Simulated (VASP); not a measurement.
Computed with PBEsol GGA, VASP's PBE PAW potentials (set 64) (plane waves; VASP).

Input for VASP

### KPOINTS
```
Automatic mesh
0
Gamma
4 4 4
0 0 0
```

### POSCAR
```
PdS
1
    6.4006680429     0.0000000389     0.0000000000
   -0.0000000389     6.4006680429     0.0000000000
    0.0000000000     0.0000000000     6.5735558427
Pd S
8 8
Direct
  0.0000000000   0.5000000000   0.0000000000
  0.5000000000   0.0000000000   0.5000000000
  0.0000000000   0.0000000000   0.2500000000
  0.0000000000   0.0000000000   0.7500000000
  0.4708177210   0.2578696018   0.0000000000
  0.5291822790   0.7421303982   0.0000000000
  0.7421303982   0.4708177210   0.5000000000
  0.2578696018   0.5291822790   0.5000000000
  0.1944176618   0.3068193933   0.2280197004
  0.8055823382   0.6931806067   0.2280197004
  0.6931806067   0.1944176618   0.7280197004
  0.3068193933   0.8055823382   0.7280197004
  0.8055823382   0.6931806067   0.7719802996
  0.1944176618   0.3068193933   0.7719802996
  0.3068193933   0.8055823382   0.2719802996
  0.6931806067   0.1944176618   0.2719802996
```

INCAR:
```
SYSTEM  =  PdS
PREC  =  Accurate; ENCUT  =  400; LREAL  =  Auto
LASPH  =  T
EDIFF  =  1E-7; NELM  =  100; ALGO  =  Normal
LMAXMIX  =  4
ISMEAR  =  -5
GGA  =  PS
ISIF  =  2
LWAVE  =  F; LCHARG  =  T; LORBIT  =  11
NEDOS  =  601
LEFG  =  T
```

POTCAR, in this order: Pd S (PBE.64 set). Program: vasp_std.

The run wrote:

File OSZICAR:
```
       N       E                     dE             d eps       ncg     rms          rms(c)
DAV:   1     0.732218413885E+03    0.73222E+03   -0.53266E+04  2736   0.128E+03
DAV:   2    -0.391647034438E+02   -0.77138E+03   -0.73440E+03  3000   0.299E+02
DAV:   3    -0.925378730776E+02   -0.53373E+02   -0.51551E+02  3216   0.752E+01
DAV:   4    -0.939359068599E+02   -0.13980E+01   -0.13904E+01  3056   0.132E+01
DAV:   5    -0.939721873437E+02   -0.36280E-01   -0.36260E-01  3088   0.205E+00    0.357E+01
DAV:   6    -0.903447413574E+02    0.36274E+01   -0.23520E+01  2864   0.257E+01    0.192E+01
DAV:   7    -0.897919181788E+02    0.55282E+00   -0.43814E+00  2824   0.131E+01    0.107E+01
DAV:   8    -0.896638989999E+02    0.12802E+00   -0.54805E-01  3020   0.429E+00    0.188E+00
DAV:   9    -0.896276196214E+02    0.36279E-01   -0.15395E-01  2908   0.301E+00    0.838E-01
DAV:  10    -0.896252871619E+02    0.23325E-02   -0.30459E-02  2864   0.108E+00    0.521E-01
DAV:  11    -0.896252294967E+02    0.57665E-04   -0.37724E-03  3064   0.353E-01    0.175E-01
DAV:  12    -0.896251271028E+02    0.10239E-03   -0.11512E-03  2996   0.305E-01    0.978E-02
DAV:  13    -0.896250609048E+02    0.66198E-04   -0.17086E-04  2960   0.115E-01    0.635E-02
DAV:  14    -0.896250590579E+02    0.18468E-05   -0.35412E-05  2976   0.253E-02    0.340E-02
DAV:  15    -0.896250590142E+02    0.43759E-07   -0.38954E-06  3040   0.105E-02    0.938E-03
DAV:  16    -0.896250588806E+02    0.13355E-06   -0.16027E-06  3068   0.854E-03    0.209E-03
DAV:  17    -0.896250588870E+02   -0.64010E-08   -0.18905E-07  1524   0.273E-03
   1 F= -.89625059E+02 E0= -.89625059E+02  d E =0.000000E+00
```

### OUTCAR
```
------------------------ aborting loop because EDIFF is reached ----------------------------------------
  FORCE on cell =-STRESS in cart. coord.  units (eV):
  Direction    XX          YY          ZZ          XY          YZ          ZX
  --------------------------------------------------------------------------------------
  Total       -0.0615303     -0.0615303     -0.0918454     -0.0000002      0.0000000      0.0000000
  in kB       -0.3660572     -0.3660572     -0.5464080     -0.0000010      0.0000000      0.0000000
  external PRESSURE =      -0.4261741 kB  Pullay stress =       0.0000000 kB
  volume of cell :      269.31
      direct lattice vectors                 reciprocal lattice vectors
     6.400668043  0.000000039  0.000000000     0.156233692  0.000000001  0.000000000
    -0.000000039  6.400668043  0.000000000    -0.000000001  0.156233692  0.000000000
     0.000000000  0.000000000  6.573555843     0.000000000  0.000000000  0.152124668
  FREE ENERGIE OF THE ION-ELECTRON SYSTEM (eV)
  ---------------------------------------------------
  free  energy   TOTEN  =       -89.6250588870 eV

  energy  without entropy=      -89.6250588870  energy(sigma->0) =      -89.62505889

 total charge

# of ion       s       p       d       tot
------------------------------------------
    1        0.533   0.598   8.567   9.698
    2        0.533   0.598   8.567   9.698
    3        0.497   0.563   8.522   9.583
    4        0.497   0.563   8.522   9.583
    5        0.503   0.564   8.527   9.595
    6        0.503   0.564   8.527   9.595
    7        0.503   0.564   8.527   9.595
    8        0.503   0.564   8.527   9.595
    9        1.332   2.299   0.000   3.631
   10        1.332   2.299   0.000   3.631
   11        1.332   2.299   0.000   3.631
   12        1.332   2.299   0.000   3.631
   13        1.332   2.299   0.000   3.631
   14        1.332   2.299   0.000   3.631
   15        1.332   2.299   0.000   3.631
   16        1.332   2.299   0.000   3.631
--------------------------------------------------
tot         14.730  22.973  68.286 105.989

 Electric field gradients after diagonalization (V/A^2)
 (convention: |V_zz| > |V_xx| > |V_yy|)
----------------------------------------------------------------------
 ion       V_xx      V_yy      V_zz     asymmetry (V_yy - V_xx)/ V_zz
----------------------------------------------------------------------
   1     -76.649    -0.803    77.452       0.979
   2     -76.649    -0.803    77.452       0.979
   3     -23.167   -23.167    46.334       0.000
   4     -23.167   -23.167    46.334       0.000
   5     -19.210   -16.113    35.323       0.088
   6     -19.210   -16.113    35.323       0.088
   7     -19.210   -16.113    35.323       0.088
   8     -19.210   -16.113    35.323       0.088
   9      26.898    12.994   -39.893       0.349
  10      26.898    12.994   -39.893       0.349
  11      26.898    12.994   -39.893       0.349
  12      26.898    12.994   -39.893       0.349
  13      26.898    12.994   -39.893       0.349
  14      26.898    12.994   -39.893       0.349
  15      26.898    12.994   -39.893       0.349
  16      26.898    12.994   -39.893       0.349
```
(Selected blocks of OUTCAR.)

For a metal the tetrahedron method with Blöchl corrections gives inexact stress and forces.

The compound is PdS in the sg84 structure. It was relaxed first.
